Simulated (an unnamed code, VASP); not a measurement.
# Be2Sn: VASP beside the unnamed code

Aim: how closely do two programs agree when they are given the same cell, functional and k mesh? The cell is generated by rule, not measured, and may not be a known phase. The cell is taken from a series of runs on this material, whose earlier steps may have relaxed, scaled, displaced or heated it; both programs get it as it stands.

Method: plane waves, with VASP 6.6.1 beside it; PBEsol, in the unnamed code.

The structure was built from a prototype and need not be the compound's stable phase.

### Step 1. Set-up

It takes space group Fm-3m (No. 225, cubic). Conventional cell: a = 5.761 Å, b = 5.761 Å, c = 5.761 Å, α = 90.00°, β = 90.00°, γ = 90.00°. Nearest to Sn lie 8 Be at 2.49 Å. Be has 4 Sn at 2.49 Å nearest. Farther neighbours are not listed.

Structure file:

```cif
data_structure
_symmetry_space_group_name_H-M 'Fm-3m'
_symmetry_Int_Tables_number 225
_cell_length_a 5.7613
_cell_length_b 5.7613
_cell_length_c 5.7613
_cell_angle_alpha 90.000
_cell_angle_beta 90.000
_cell_angle_gamma 90.000
_cell_volume 191.23
loop_
_atom_site_label
_atom_site_type_symbol
_atom_site_symmetry_multiplicity
_atom_site_Wyckoff_symbol
_atom_site_fract_x
_atom_site_fract_y
_atom_site_fract_z
_atom_site_occupancy
Sn1 Sn 4 a 0.00000 0.00000 0.00000 1
Be1 Be 8 c 0.25000 0.75000 0.75000 1
```

### Step 2. VASP: zone-centre phonons, PBEsol

Second derivatives magnify differences that forces hide, and they need a tight electronic threshold.

Lines of VASP's logs that name or quote its potential files are left out.

Input file INCAR:

```
SYSTEM = Be2Sn
PREC = Accurate
ENCUT = 600
EDIFF = 1E-08
NELM = 120
ISMEAR = 1
SIGMA = 0.15
LREAL = .FALSE.
ALGO = Normal
GGA = PS
NBANDS = 15
LORBIT = 11
LWAVE = .FALSE.
LCHARG = .FALSE.
ISIF = 2
IBRION = 8
LASPH = .TRUE.
GGA_COMPAT = .FALSE.
KPAR = 2
```

Input file POSCAR:

```
Be2Sn
1.0
    0.0000000000      2.8806534513      2.8806534513
    2.8806534513      0.0000000000      2.8806534513
    2.8806534513      2.8806534513      0.0000000000
Sn Be
1 2
Direct
    0.0000000000      0.0000000000      0.0000000000
    0.2500000000      0.2500000000      0.2500000000
    0.7500000000      0.7500000000      0.7500000000
```

Input file KPOINTS:

```
Automatic mesh
0
Gamma
12 12 12
0 0 0
```

Potentials, in the order of the species: Sn_d and Be (PBE family, release 64).

The run is started by

```console
$ mpirun -np 2 vasp_std
```

Numbers of over 12 decimals in the logs are rounded to 6 here.

What it wrote:

```text
[banner, memory and clock lines left out]
running    2 mpi-ranks, on    1 nodes
 distrk:  each k-point on    1 cores,    2 groups
 distr:  one band on    1 cores,    1 groups

 POSCAR found type information on POSCAR SnBe
 POSCAR found :  2 types and       3 ions
|                                                                             |
|               ----> ADVICE to this user running VASP <----                  |
|                                                                             |
|     You enforced a specific xc type in the INCAR file but a different       |
|     [... a line on the potential file left out ...]
|     I HOPE YOU KNOW WHAT YOU ARE DOING!                                     |
|                                                                             |

 LDA part: xc-table for (Slater+PW92), standard interpolation
 POSCAR, INCAR and KPOINTS ok, starting setup
 FFT: planning ... GRIDC
 FFT: planning ... GRID_SOFT
 FFT: planning ... GRID
 WAVECAR not read
 entering main loop
       N       E                     dE             d eps       ncg     rms          rms(c)
DAV:   1     0.104096990259E+03    0.10410E+03   -0.94948E+03  2167   0.163E+03
DAV:   2    -0.230391584703E+01   -0.10640E+03   -0.10318E+03  2321   0.377E+02
DAV:   3    -0.106262926668E+02   -0.83224E+01   -0.82482E+01  2860   0.895E+01
DAV:   4    -0.108244363917E+02   -0.19814E+00   -0.19810E+00  2517   0.153E+01
DAV:   5    -0.108313160539E+02   -0.68797E-02   -0.68796E-02  3129   0.274E+00    0.373E+00
DAV:   6    -0.107521809808E+02    0.79135E-01   -0.55126E-02  2720   0.390E+00    0.206E+00
DAV:   7    -0.107189302310E+02    0.33251E-01   -0.36901E-02  3307   0.291E+00    0.208E-01
DAV:   8    -0.107181419818E+02    0.78825E-03   -0.33972E-03  2755   0.767E-01    0.647E-02
DAV:   9    -0.107182361931E+02   -0.94211E-04   -0.13096E-04  2531   0.914E-02    0.152E-02
DAV:  10    -0.107182463599E+02   -0.10167E-04   -0.13310E-05  2891   0.260E-02    0.467E-03
DAV:  11    -0.107182469478E+02   -0.58793E-06   -0.14955E-06  2643   0.972E-03    0.689E-04
DAV:  12    -0.107182469266E+02    0.21180E-07   -0.48765E-08  2920   0.258E-03    0.376E-04
DAV:  13    -0.107182469543E+02   -0.27708E-07   -0.67665E-09  2026   0.732E-04    0.609E-05
DAV:  14    -0.107182469548E+02   -0.45452E-09   -0.60188E-10  1605   0.261E-04
   1 F= -.10718247E+02 E0= -.10718519E+02  d E =0.816603E-03
 Linear response reoptimize wavefunctions to high precision
DAV:   1    -0.107182469564E+02   -0.16394E-08   -0.17432E-10  1759   0.177E-04
DAV:   2    -0.107182469564E+02    0.72760E-11   -0.46645E-11  1535   0.739E-05
 Linear response DOF=           2
 Linear response progress:
  Degree of freedom:   1/  2
       N       E                     dE             d eps       ncg     rms          rms(c)
RMM:   1    -0.212907074914E+00   -0.21291E+00    0.80205E-01  5924   0.125E+01
RMM:   2    -0.219744201463E+00   -0.68371E-02   -0.11146E-02  8659   0.880E-01    0.920E-02
RMM:   3    -0.220158059322E+00   -0.41386E-03   -0.95451E-04  9189   0.268E-01    0.523E-02
RMM:   4    -0.220603955675E+00   -0.44590E-03   -0.11796E-04  9073   0.973E-02    0.932E-03
RMM:   5    -0.220653050485E+00   -0.49095E-04   -0.14360E-05  9903   0.321E-02    0.531E-03
RMM:   6    -0.220588673483E+00    0.64377E-04   -0.20490E-06  9529   0.109E-02    0.102E-03
RMM:   7    -0.220591996883E+00   -0.33234E-05   -0.34314E-07  9481   0.403E-03    0.685E-04
RMM:   8    -0.220587255509E+00    0.47414E-05   -0.62387E-08  9647   0.170E-03    0.167E-04
RMM:   9    -0.220588946232E+00   -0.16907E-05    0.74777E-08  9972   0.656E-04    0.659E-05
RMM:  10    -0.220587820401E+00    0.11258E-05    0.95285E-08  9731   0.309E-04    0.340E-05
RMM:  11    -0.220587153678E+00    0.66672E-06    0.91486E-08 10290   0.168E-04    0.422E-06
RMM:  12    -0.220587159162E+00   -0.54841E-08    0.47834E-08 10715   0.107E-04    0.189E-06
 first order change of Fermi-energy   0.14200E-03
 force on displaced ion       1 direction 1 :  -7.387   0.000   0.000
 Linear response progress:
  Degree of freedom:   2/  2
       N       E                     dE             d eps       ncg     rms          rms(c)
RMM:   1    -0.939299745973E-02   -0.93930E-02   -0.50130E-03 18071   0.698E-01
RMM:   2    -0.840877679823E-02    0.98422E-03   -0.71766E-04 14373   0.226E-01    0.532E-02
RMM:   3    -0.840879172488E-02   -0.14927E-07   -0.13769E-04 14792   0.774E-02    0.273E-02
RMM:   4    -0.849658624702E-02   -0.87795E-04   -0.50229E-05 15852   0.485E-02    0.420E-03
RMM:   5    -0.849408276378E-02    0.25035E-05   -0.81534E-07 15956   0.889E-03    0.139E-03
RMM:   6    -0.849529514634E-02   -0.12124E-05    0.59750E-08 16690   0.244E-03    0.438E-04
RMM:   7    -0.849404217269E-02    0.12530E-05   -0.86702E-08 16366   0.715E-04    0.113E-04
RMM:   8    -0.849434515468E-02   -0.30298E-06    0.47230E-09 16654   0.268E-04    0.440E-05
RMM:   9    -0.849434096777E-02    0.41869E-08   -0.79661E-09 17509   0.856E-05    0.746E-06
 first order change of Fermi-energy   0.15252E-04
 force on displaced ion       2 direction 1 :  -3.314   0.000   0.000
 Linear response finished
```

Parts of OUTCAR (step 2):

```text
ion  position               nearest neighbor table
   1  0.000  0.000  0.000-   3 2.49   3 2.49   3 2.49   2 2.49   3 2.49   2 2.49   2 2.49   2 2.49

  LATTYP: Found a face centered cubic cell.
 ALAT       =     5.7613069026

 Subroutine GETGRP returns: Found 48 space group operations
 (whereof 48 operations were pure point group operations)

The static configuration has the point symmetry O_h .

 Found     72 irreducible k-points:

   k-points           NKPTS =     72   k-points in BZ     NKDIM =     72   number of bands    NBANDS=     15

   dimension x,y,z NGX =    36 NGY =   36 NGZ =   36
   dimension x,y,z NGXF=    72 NGYF=   72 NGZF=   72

   ENCUT  =  600.0 eV  44.10 Ry    6.64 a.u.   8.14  8.14  8.14*2*pi/ulx,y,z

   NELECT =      18.0000    total number of electrons

 k-points in reciprocal lattice and weights: Automatic mesh
   0.00000000  0.00000000  0.00000000       0.001
   0.08333333  0.00000000  0.00000000       0.005
   0.16666667  0.00000000  0.00000000       0.005
   0.25000000  0.00000000  0.00000000       0.005
   0.33333333  0.00000000  0.00000000       0.005
   0.41666667  0.00000000  0.00000000       0.005
   0.50000000  0.00000000  0.00000000       0.002
   0.08333333  0.08333333  0.00000000       0.003
   0.16666667  0.08333333  0.00000000       0.014
[...]
-0.33333333  0.50000000  0.16666667       0.007
  -0.25000000  0.50000000  0.25000000       0.003

 average (electrostatic) potential at core
       1 -99.8342       2 -34.2145       3 -34.2145

  Total        0.0148407      0.0148407      0.0148407     -0.0000000     -0.0000000      0.0000000
  in kB        0.4973491      0.4973491      0.4973491     -0.0000000     -0.0000000      0.0000000
  external PRESSURE =       0.4973491 kB  Pullay stress =       0.0000000 kB

  energy-cutoff  :      600.00
  volume of cell :       47.81
      direct lattice vectors                 reciprocal lattice vectors
     0.000000000  2.880653451  2.880653451    -0.173571729  0.173571729  0.173571729
     2.880653451  0.000000000  2.880653451     0.173571729 -0.173571729  0.173571729
     2.880653451  2.880653451  0.000000000     0.173571729  0.173571729 -0.173571729

 POSITION                                       TOTAL-FORCE (eV/Angst)
 -----------------------------------------------------------------------------------
      0.00000      0.00000      0.00000         0.000000     -0.000000      0.000000
      1.44033      1.44033      1.44033         0.000000      0.000000      0.000000
      4.32098      4.32098      4.32098        -0.000000      0.000000     -0.000000
 -----------------------------------------------------------------------------------
    total drift:                               -0.000000      0.000000      0.000000

 Eigenvectors and eigenvalues of the dynamical matrix
 ----------------------------------------------------

   1 f  =   10.741673 THz    67.491922 2PiTHz  358.303643 cm-1    44.423970 meV
             X         Y         Z           dx          dy          dz
      0.000000  0.000000  0.000000    -0.068127    0.012109   -0.356407
      1.440327  1.440327  1.440327     0.123632   -0.021975    0.646781
      4.320980  4.320980  4.320980     0.123632   -0.021975    0.646781

   2 f  =   10.741673 THz    67.491922 2PiTHz  358.303643 cm-1    44.423970 meV
             X         Y         Z           dx          dy          dz
      0.000000  0.000000  0.000000     0.071025    0.356044   -0.001480
      1.440327  1.440327  1.440327    -0.128891   -0.646121    0.002685
      4.320980  4.320980  4.320980    -0.128891   -0.646121    0.002685

   3 f  =   10.741673 THz    67.491922 2PiTHz  358.303643 cm-1    44.423970 meV
             X         Y         Z           dx          dy          dz
      0.000000  0.000000  0.000000    -0.349468    0.070001    0.069179
      1.440327  1.440327  1.440327     0.634189   -0.127032   -0.125541
      4.320980  4.320980  4.320980     0.634189   -0.127032   -0.125541

   4 f  =    8.918235 THz    56.034923 2PiTHz  297.480300 cm-1    36.882840 meV
             X         Y         Z           dx          dy          dz
      0.000000  0.000000  0.000000     0.000000   -0.000000   -0.000000
      1.440327  1.440327  1.440327    -0.676977    0.121333   -0.164256
      4.320980  4.320980  4.320980     0.676977   -0.121333    0.164256

   5 f  =    8.918235 THz    56.034923 2PiTHz  297.480300 cm-1    36.882840 meV
             X         Y         Z           dx          dy          dz
      0.000000  0.000000  0.000000    -0.000000    0.000000    0.000000
      1.440327  1.440327  1.440327    -0.161671    0.029026    0.687764
      4.320980  4.320980  4.320980     0.161671   -0.029026   -0.687764

   6 f  =    8.918235 THz    56.034923 2PiTHz  297.480300 cm-1    36.882840 meV
             X         Y         Z           dx          dy          dz
      0.000000  0.000000  0.000000     0.000000    0.000000   -0.000000
      1.440327  1.440327  1.440327    -0.124757   -0.696014    0.000048
      4.320980  4.320980  4.320980     0.124757    0.696014   -0.000048

   7 f/i=    0.000266 THz     0.001669 2PiTHz    0.008858 cm-1     0.001098 meV
             X         Y         Z           dx          dy          dz
      0.000000  0.000000  0.000000     0.333526    0.578703   -0.649653
      1.440327  1.440327  1.440327     0.091894    0.159446   -0.178995
      4.320980  4.320980  4.320980     0.091894    0.159446   -0.178995

   8 f/i=    0.000266 THz     0.001669 2PiTHz    0.008858 cm-1     0.001098 meV
             X         Y         Z           dx          dy          dz
      0.000000  0.000000  0.000000    -0.011624    0.698656    0.616386
      1.440327  1.440327  1.440327    -0.003203    0.192496    0.169829
      4.320980  4.320980  4.320980    -0.003203    0.192496    0.169829

   9 f/i=    0.000266 THz     0.001669 2PiTHz    0.008858 cm-1     0.001098 meV
             X         Y         Z           dx          dy          dz
      0.000000  0.000000  0.000000     0.869949   -0.212531    0.257304
      1.440327  1.440327  1.440327     0.239692   -0.058557    0.070893
      4.320980  4.320980  4.320980     0.239692   -0.058557    0.070893

 ELASTIC MODULI CONTR FROM IONIC RELAXATION (kBar)
 Direction    XX          YY          ZZ          XY          YZ          ZX
 --------------------------------------------------------------------------------
 XX          -0.0000     -0.0000     -0.0000     -0.0000     -0.0000      0.0000
 YY          -0.0000     -0.0000     -0.0000     -0.0000     -0.0000      0.0000
 ZZ          -0.0000     -0.0000     -0.0000     -0.0000     -0.0000      0.0000
 XY          -0.0000     -0.0000     -0.0000   -368.3278     -0.0000     -0.0000
 YZ          -0.0000     -0.0000     -0.0000     -0.0000   -368.3278      0.0000
 ZX           0.0000      0.0000      0.0000     -0.0000      0.0000   -368.3278
 --------------------------------------------------------------------------------
```

[end of part 1 of 2]

[Lines on the potential files, build, host, timing and source positions are cut from VASP's logs without a mark.]

[Logs are printed without paths, hosts, clocks, repeated set-up lines and the standing remarks that a program may print on its own settings, such as how far it seeks lower states.]

[Hosts, paths, dates, database ids (printed as entryN), source tags and the programs' standing remarks are cut or masked in the printed files.]

[VASP runs that did not converge can be left out without a line of their own.]
